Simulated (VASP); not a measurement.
Calculation: vdW-DF2, VASP's PBE PAW potentials (set 64) (plane waves; VASP 6.6.1).

Input for VASP

File POSCAR:
```
Mg2Ge
1
    0.0000000000     3.2412402346     3.2412402346
    3.2412402346     0.0000000000     3.2412402346
    3.2412402346     3.2412402346     0.0000000000
Mg Ge
2 1
Direct
  0.2500000000   0.2500000000   0.2500000000
  0.7500000000   0.7500000000   0.7500000000
  1.0000000000   0.0000000000   1.0000000000
```

INCAR:
```
AGGAC=0.0
ALGO=Normal
EDIFF=1E-7
ENCUT=520
GGA=ML
ISIF=2
ISMEAR=-5
LASPH=T
LCHARG=T
LEFG=T
LMAXMIX=4
LORBIT=11
LREAL=F
LUSE_VDW=T
LWAVE=F
NEDOS=601
NELM=100
PREC=Accurate
SYSTEM=Mg2Ge
ZAB_VDW=-1.8867
```

KPOINTS:
```
Automatic mesh
0
G
 7 7 7
```

POTCAR, in this order: Mg Ge_d (PBE.64 set). Program: vasp_std.

The resulting files:

**OSZICAR**
```
       N       E                     dE             d eps       ncg     rms          rms(c)
DAV:   1     0.847238617223E+02    0.84724E+02   -0.90344E+03   535   0.221E+03
DAV:   2     0.798223084736E+01   -0.76742E+02   -0.74684E+02   535   0.399E+02
DAV:   3    -0.143118606698E+01   -0.94134E+01   -0.93691E+01   645   0.983E+01
DAV:   4    -0.170933276460E+01   -0.27815E+00   -0.27805E+00   600   0.178E+01
DAV:   5    -0.171635598821E+01   -0.70232E-02   -0.70230E-02   664   0.300E+00    0.330E+00
DAV:   6    -0.118089380474E+01    0.53546E+00   -0.99093E-01   620   0.636E+00    0.157E+00
DAV:   7    -0.112529659122E+01    0.55597E-01   -0.35664E-01   645   0.422E+00    0.597E-01
DAV:   8    -0.113742599572E+01   -0.12129E-01   -0.37374E-02   620   0.328E+00    0.160E-01
DAV:   9    -0.113781584872E+01   -0.38985E-03   -0.38014E-03   655   0.115E+00    0.357E-02
DAV:  10    -0.113794425939E+01   -0.12841E-03   -0.34026E-04   545   0.194E-01    0.189E-02
DAV:  11    -0.113795872082E+01   -0.14461E-04   -0.31543E-05   650   0.684E-02    0.321E-03
DAV:  12    -0.113796026908E+01   -0.15483E-05   -0.45668E-06   595   0.169E-02    0.147E-03
DAV:  13    -0.113796037219E+01   -0.10311E-06   -0.30490E-07   630   0.581E-03    0.250E-04
DAV:  14    -0.113796034180E+01    0.30386E-07   -0.32435E-08   360   0.140E-03
   1 F= -.11379603E+01 E0= -.11379603E+01  d E =0.000000E+00
```

**OUTCAR**
```
------------------------ aborting loop because EDIFF is reached ----------------------------------------
  FORCE on cell =-STRESS in cart. coord.  units (eV):
  Direction    XX          YY          ZZ          XY          YZ          ZX
  --------------------------------------------------------------------------------------
  Total        0.0542591      0.0542591      0.0542591      0.0000000     -0.0000000      0.0000000
  in kB        1.2764958      1.2764958      1.2764958      0.0000000     -0.0000000      0.0000000
  external PRESSURE =       1.2764958 kB  Pullay stress =       0.0000000 kB
  volume of cell :       68.10
      direct lattice vectors                 reciprocal lattice vectors
     0.000000000  3.241240235  3.241240235    -0.154261938  0.154261938  0.154261938
     3.241240235  0.000000000  3.241240235     0.154261938 -0.154261938  0.154261938
     3.241240235  3.241240235  0.000000000     0.154261938  0.154261938 -0.154261938
  FREE ENERGIE OF THE ION-ELECTRON SYSTEM (eV)
  ---------------------------------------------------
  free  energy   TOTEN  =        -1.1379603418 eV

  energy  without entropy=       -1.1379603418  energy(sigma->0) =       -1.13796034

 total charge

# of ion       s       p       d       tot
------------------------------------------
    1        0.193   0.132   0.022   0.348
    2        0.193   0.132   0.022   0.348
    3        1.119   1.357   9.962  12.439
--------------------------------------------------
tot          1.506   1.622  10.006  13.134

 Electric field gradients after diagonalization (V/A^2)
 (convention: |V_zz| > |V_xx| > |V_yy|)
----------------------------------------------------------------------
 ion       V_xx      V_yy      V_zz     asymmetry (V_yy - V_xx)/ V_zz
----------------------------------------------------------------------
   1       0.000     0.000    -0.000       0.000
   2       0.000     0.000    -0.000       0.000
   3       0.004     0.004    -0.009       0.000
```
(Selected blocks of OUTCAR.)

The compound is Mg2Ge in the antifluorite structure. It was relaxed first.
